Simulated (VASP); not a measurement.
Output of a VASP run:

**OSZICAR**
```
       N       E                     dE             d eps       ncg     rms          rms(c)
DAV:   1     0.673697010740E+03    0.67370E+03   -0.32913E+04  3106   0.314E+03
DAV:   2     0.860403895005E+02   -0.58766E+03   -0.57205E+03  2580   0.816E+02
DAV:   3    -0.310318936878E+02   -0.11707E+03   -0.11502E+03  2808   0.211E+02
DAV:   4    -0.387018590042E+02   -0.76700E+01   -0.76342E+01  3144   0.600E+01
DAV:   5    -0.388868080466E+02   -0.18495E+00   -0.18472E+00  3069   0.101E+01    0.128E+01
DAV:   6    -0.374507549694E+02    0.14361E+01   -0.47157E+00  3415   0.477E+01    0.877E+00
DAV:   7    -0.373707310601E+02    0.80024E-01   -0.30549E+00  3125   0.116E+01    0.405E+00
DAV:   8    -0.373494635058E+02    0.21268E-01   -0.13246E-01  3178   0.241E+00    0.152E+00
DAV:   9    -0.373425004800E+02    0.69630E-02   -0.33216E-02  3346   0.199E+00    0.182E-01
DAV:  10    -0.373423591584E+02    0.14132E-03   -0.48791E-03  3252   0.853E-01    0.109E-01
DAV:  11    -0.373424603448E+02   -0.10119E-03   -0.77301E-04  3132   0.229E-01    0.709E-02
DAV:  12    -0.373424853294E+02   -0.24985E-04   -0.68856E-05  3039   0.102E-01    0.230E-02
DAV:  13    -0.373424924670E+02   -0.71376E-05   -0.27774E-05  2851   0.320E-02    0.723E-03
DAV:  14    -0.373424927914E+02   -0.32439E-06   -0.32942E-06  2484   0.201E-02
   1 F= -.28404829E+02 E0= -.28404829E+02  d E =-.284048E+02
```

**OUTCAR**
```
------------------------ aborting loop because EDIFF is reached ----------------------------------------
  FORCE on cell =-STRESS in cart. coord.  units (eV):
  Direction    XX          YY          ZZ          XY          YZ          ZX
  --------------------------------------------------------------------------------------
  Total        8.8631496      8.8631496      8.9077999      0.0000000      0.0000000      0.0000000
  in kB       99.1662959     99.1662959     99.6658702      0.0000000      0.0000000      0.0000000
  external PRESSURE =      -0.6671794 kB  Pullay stress =     100.0000000 kB
  volume of cell :      143.20
      direct lattice vectors                 reciprocal lattice vectors
    -2.627840686  2.627840686  5.184137553     0.000000000  0.190270286  0.096448058
     2.627840686 -2.627840686  5.184137553     0.190270286  0.000000000  0.096448058
     2.627840686  2.627840686 -5.184137553     0.190270286  0.190270286  0.000000000
  FREE ENERGIE OF THE ION-ELECTRON SYSTEM (eV)
  ---------------------------------------------------
  free  energy   TOTEN  =       -37.3424927914 eV

  energy  without entropy=      -37.3424927914  energy(sigma->0) =      -37.34249279
  enthalpy is  TOTEN    =       -28.4048294902 eV   P V=        8.9376633012

 reached required accuracy - stopping structural energy minimisation
```
(Selected blocks of OUTCAR.)

POSCAR:
```
ZnGeP2
1
   -2.6278406857     2.6278406857     5.1841375527
    2.6278406857    -2.6278406857     5.1841375527
    2.6278406857     2.6278406857    -5.1841375527
Zn Ge P
2 2 4
Direct
  0.0000000000   0.0000000000   0.0000000000
  0.7500000000   0.2500000000   0.5000000000
  0.5000000000   0.5000000000   0.0000000000
  0.2500000000   0.7500000000   0.5000000000
  0.8750000000   0.8752538950   0.5002538950
  0.1247461050   0.6250000000   0.9997461050
  0.3750000000   0.3747461050   0.4997461050
  0.6252538950   0.1250000000   0.0002538950
```

### Question
Write an INCAR and KPOINTS that could have produced this output.

### Answer
One answer among several that fit: the input of the run itself, PBEsol GGA, plane waves, VASP's PBE PAW potentials (set 64).

### INCAR
```
SYSTEM = ZnGeP2
PREC = Accurate
ENCUT = 500
EDIFF = 1E-6
NELM = 100
ALGO = Normal
LREAL = .FALSE.
LASPH = .TRUE.
ISMEAR = 0
SIGMA = 0.05
GGA = PS
LMAXMIX = 4
LWAVE = .FALSE.
LCHARG = .FALSE.
IBRION = 2
ISIF = 3
NSW = 40
EDIFFG = -0.02
PSTRESS = 100
```

File KPOINTS:
```
Automatic mesh
0
Gamma
6 6 6
0 0 0
```

POTCAR, in this order: Zn Ge_d P (PBE.64 set). Program: vasp_std.

The compound is ZnGeP2 in the chalcopyrite structure. It was relaxed first under an external pressure of 10 GPa.
